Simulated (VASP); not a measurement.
Here is the system:

```
CELL_PARAMETERS angstrom
      0.00000     2.54599     2.54599
      2.54599     0.00000     2.54599
      2.54599     2.54599     0.00000
ATOMIC_POSITIONS crystal
  Zr 0.00000 0.00000 0.00000
  O  0.25000 0.25000 0.25000
  O  0.75000 0.75000 0.75000
```

Calculation: r2SCAN meta-GGA, VASP's PBE PAW potentials (set 64) (plane waves; VASP 6.6.1). Run with 600 eV cut-off, 8×8×8 Γ-centred mesh, Gaussian smearing of 0.050 eV, potentials Zr_sv O.

Stress in GPa, positive for a compressed cell; the cube axes lie along x, y and z, and the ions stay on their sites.

```json
[
 {"strain": "none", "σxx": "-0.28", "σyy": "-0.28", "σzz": "-0.28"},
 {"strain": "εxx = +0.5 %, εyy = +0.5 %, εzz = +0.5 %", "σxx": "-4.02", "σyy": "-4.02", "σzz": "-4.02"},
 {"strain": "εyy = -0.5 %, εzz = -0.5 %", "σxx": "0.79", "σyy": "3.12", "σzz": "3.12"},
 {"strain": "εxx = -0.5 %, εzz = -0.5 %", "σxx": "3.12", "σyy": "0.79", "σzz": "3.12"}
]
```

Problem. Fit C11 and C12 to these rows, and predict the stress for εxx = -0.5 %, εyy = -0.5 %, εzz = -0.5 %.

Solution. Least squares on Δσ_i = −C11 ε_i − C12 (ε_j + ε_k) over all components shown gives C11 = 566 GPa and C12 = 100 GPa, and so σxx, σyy, σzz = 3.55, 3.55, 3.55 GPa. The run gave 3.70, 3.70, 3.70 GPa; the difference holds the non-linear terms and numerical noise.

Left out are shears, moved atoms, failed runs and, from the fit, strains over 2.5 %.

The compound is ZrO2 in the fluorite structure, the high-temperature cubic form, which is unstable at 0 K; the monoclinic form is the stable one.
